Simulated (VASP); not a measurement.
VASP runs on Li₃Au (space group Fm-3m) share one base input (PBEsol GGA, plane waves, VASP's PBE PAW potentials (set 64)) and change the settings named in each case.

File KPOINTS:
```
Automatic mesh
0
Gamma
12 12 12
0 0 0
```

**POSCAR**
```
Li3Au
1
    0.0000000000     3.1067250000     3.1067250000
    3.1067250000     0.0000000000     3.1067250000
    3.1067250000     3.1067250000     0.0000000000
Li Au
3 1
Direct
  0.2500000000   0.2500000000   0.2500000000
  0.7500000000   0.7500000000   0.7500000000
  0.5000000000   0.5000000000   0.5000000000
  0.0000000000   0.0000000000   0.0000000000
```

INCAR:
```
LCHARG  =  .FALSE.
EDIFF  =  1E-6
GGA  =  PS
LMAXMIX  =  6
PREC  =  Accurate
LREAL  =  .FALSE.   # projection in real space or not
LASPH  =  .TRUE.   # aspherical one-centre terms
LWAVE  =  .FALSE.
ALGO  =  Normal
ISMEAR  =  -1
SYSTEM  =  Li3Au
NELM  =  100   # most electronic steps
ISIF  =  2
SIGMA  =  0.05   # width (eV)
ENCUT  =  400
```

POTCAR, in this order: Li_sv Au (PBE.64 set). Program: vasp_std.

```
change                                                                                                                                      E(σ→0) (eV/atom)  pressure (GPa)  −TS (eV)
------------------------------------------------------------------------------------------------------------------------------------------  ----------------  --------------  --------
base run                                                                                                                                             -2.8292           -3.47   -0.0107
GGA removed, POTCAR Li_sv Au (LDA.64 set)                                                                                                            -3.0494           -5.67   -0.0108
GGA_COMPAT = .FALSE., LNONCOLLINEAR = .TRUE., LSORBIT = .TRUE., MAGMOM = 0.0 0.0 0.0 0.0 0.0 0.0 0.0 0.0 0.0 0.0 0.0 0.0, program vasp_ncl           -2.9057           -3.81   -0.0092
KPOINTS 1×1×1 Γ-centred mesh                                                                                                                         -1.3473            0.80   -0.1910
```
 Energies of different potentials or functionals have different zeros.  Unless said otherwise, spin-orbit coupling is left out, though it shifts the bands of the heavy elements here. At 400 eV the pressure can carry a Pulay error.

Left out are runs that ran out of time, are held back, or changed the cell or the kind of run, fixed moments of cells without a moment, rows past the twelfth, gaps on odd meshes, pressures of charged cells and columns that move by less than the noise.

The structure comes from a computed database's Li3Au entry; how it stands against other phases isn't given here. The cell was not relaxed at this level.
